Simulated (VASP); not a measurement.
All values below come from PBEsol GGA, VASP's PBE PAW potentials (set 64) (plane waves; VASP).

The input files of a VASP run:

### INCAR
```
LCHARG  =  .True.
GGA  =  PS
NEDOS  =  601
SYSTEM  =  Be2C
LORBIT  =  11   # lm-projected
LWAVE  =  .False.
NELM  =  100
ISMEAR  =  -5
EDIFF  =  1E-7   # SCF stop (eV)
ENCUT  =  520   # plane-wave cut-off (eV)
ISIF  =  2
LREAL  =  .False.
PREC  =  Accurate
ALGO  =  Normal   # blocked Davidson
LASPH  =  .True.   # aspherical one-centre terms
```

POSCAR:
```
Be2C
2.1585270
  0.0000000000   1.0000001697   1.0000001697
  1.0000001697   0.0000000000   1.0000001697
  1.0000001697   1.0000001697   0.0000000000
Be C
2 1
Cartesian
  0.5000000849   0.5000000849   0.5000000849
  1.5000002546   1.5000002546   1.5000002546
  2.0000003395   1.0000001697   1.0000001697
```

File KPOINTS:
```
Regular mesh
0
Gamma
10 10 10
0 0 0
```

POTCAR, in this order: Be C (PBE.64 set). Program: vasp_std.

Output of the run:

### OSZICAR
```
       N       E                     dE             d eps       ncg     rms          rms(c)
DAV:   1     0.384174114109E+01    0.38417E+01   -0.41646E+03   752   0.916E+02
DAV:   2    -0.190896415254E+02   -0.22931E+02   -0.22368E+02  1168   0.128E+02
DAV:   3    -0.194610067681E+02   -0.37137E+00   -0.37135E+00   920   0.174E+01
DAV:   4    -0.194627748038E+02   -0.17680E-02   -0.17680E-02  1224   0.125E+00
DAV:   5    -0.194627752857E+02   -0.48193E-06   -0.48193E-06   888   0.152E-02    0.526E+00
DAV:   6    -0.184794183008E+02    0.98336E+00   -0.39271E+00   792   0.111E+01    0.216E+00
DAV:   7    -0.184245314441E+02    0.54887E-01   -0.15547E-01  1088   0.298E+00    0.124E+00
DAV:   8    -0.184119149306E+02    0.12617E-01   -0.99622E-03   792   0.121E+00    0.151E-01
DAV:   9    -0.184119243430E+02   -0.94125E-05   -0.73055E-05  1256   0.881E-02    0.115E-01
DAV:  10    -0.184119459355E+02   -0.21592E-04   -0.98447E-05   872   0.686E-02    0.117E-02
DAV:  11    -0.184119424626E+02    0.34729E-05   -0.12271E-05   896   0.217E-02    0.469E-03
DAV:  12    -0.184119421160E+02    0.34659E-06   -0.25246E-06   952   0.107E-02    0.107E-03
DAV:  13    -0.184119421548E+02   -0.38827E-07   -0.19774E-08   536   0.166E-03
   1 F= -.18411942E+02 E0= -.18411942E+02  d E =0.000000E+00
```

### OUTCAR
```
------------------------ aborting loop because EDIFF is reached ----------------------------------------
  FORCE on cell =-STRESS in cart. coord.  units (eV):
  Direction    XX          YY          ZZ          XY          YZ          ZX
  --------------------------------------------------------------------------------------
  Total       -0.0255301     -0.0255301     -0.0255301      0.0000000      0.0000000      0.0000000
  in kB       -2.0335738     -2.0335738     -2.0335738      0.0000000      0.0000000      0.0000000
  external PRESSURE =      -2.0335738 kB  Pullay stress =       0.0000000 kB
  volume of cell :       20.11
      direct lattice vectors                 reciprocal lattice vectors
     0.000000000  2.158527366  2.158527366    -0.231639407  0.231639407  0.231639407
     2.158527366  0.000000000  2.158527366     0.231639407 -0.231639407  0.231639407
     2.158527366  2.158527366  0.000000000     0.231639407  0.231639407 -0.231639407
  FREE ENERGIE OF THE ION-ELECTRON SYSTEM (eV)
  ---------------------------------------------------
  free  energy   TOTEN  =       -18.4119421548 eV

  energy  without entropy=      -18.4119421548  energy(sigma->0) =      -18.41194215

 total charge

# of ion       s       p       d       tot
------------------------------------------
    1        0.430   0.858   0.000   1.288
    2        0.430   0.858   0.000   1.288
    3        0.801   1.695   0.000   2.496
--------------------------------------------------
tot          1.661   3.412   0.000   5.073
```
(Selected blocks of OUTCAR.)

The compound is Be2C in the antifluorite structure. It was relaxed first.
